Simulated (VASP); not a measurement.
Crystal: V3RuN.

```
CELL_PARAMETERS angstrom
3.88997 0.00000 0.00000
0.00000 3.88997 0.00000
0.00000 0.00000 3.88997
ATOMIC_POSITIONS crystal
Ru 0.00000 0.00000 0.00000
V 0.00000 0.50000 0.50000
V 0.50000 0.00000 0.50000
V 0.50000 0.50000 0.00000
N 0.50000 0.50000 0.50000
```

The cell was built by a generator and needn't be a form met in nature.

| Item | Value |
| --- | --- |
| Program | VASP 6.6.1 |
| Task | relaxation of cell and atoms |
| Functional | PBE |
| Potentials or basis | VASP PAW PBE potentials, release 64 (Ru_pv, V_sv, N) |
| Cutoff | 600 eV |
| k mesh | 5 × 5 × 5 |
| Occupations | fermi-dirac, width 0.1 eV |
| Spin | no spin polarisation |

At the start: pressure 5.1 GPa; volume 11.77 Å³/atom.

**Question.** How do energy, volume and symmetry change on relaxing?

**Answer.** Over 3 steps the energy falls by 3.7 meV/atom and the volume is 12.01 Å³/atom (+2.0 %); space group Pm-3m (No. 221, to 0.05 Å).

The path:
| step | energy change (eV) | largest force (eV/Å) | pressure (GPa) | volume (Å³) |
| --- | --- | --- | --- | --- |
| 1 | 0.0000 | 0.0000 | 5.14 | 58.86 |
| 2 | 0.0344 | 0.0000 | -7.87 | 62.14 |
| 3 | -0.0186 | 0.0000 | -0.05 | 60.06 |

Final structure:
```
Ru V N
1.0
     3.91608    0.00000    0.00000
     0.00000    3.91608    0.00000
     0.00000    0.00000    3.91608
Ru V N
1 3 1
Direct
  0.00000 0.00000 0.00000
  0.00000 0.50000 0.50000
  0.50000 0.00000 0.50000
  0.50000 0.50000 0.00000
  0.50000 0.50000 0.50000
```

Caveat: the run has no spin polarisation.

Run time: the PBE cell relaxation behind this (5 atoms in its input) took 33 s of wall time on one MPI rank of Intel Xeon 6975P-C (Granite Rapids). The command was `mpirun -np 1 vasp_std > vasp.out`. The host was shared with other jobs.
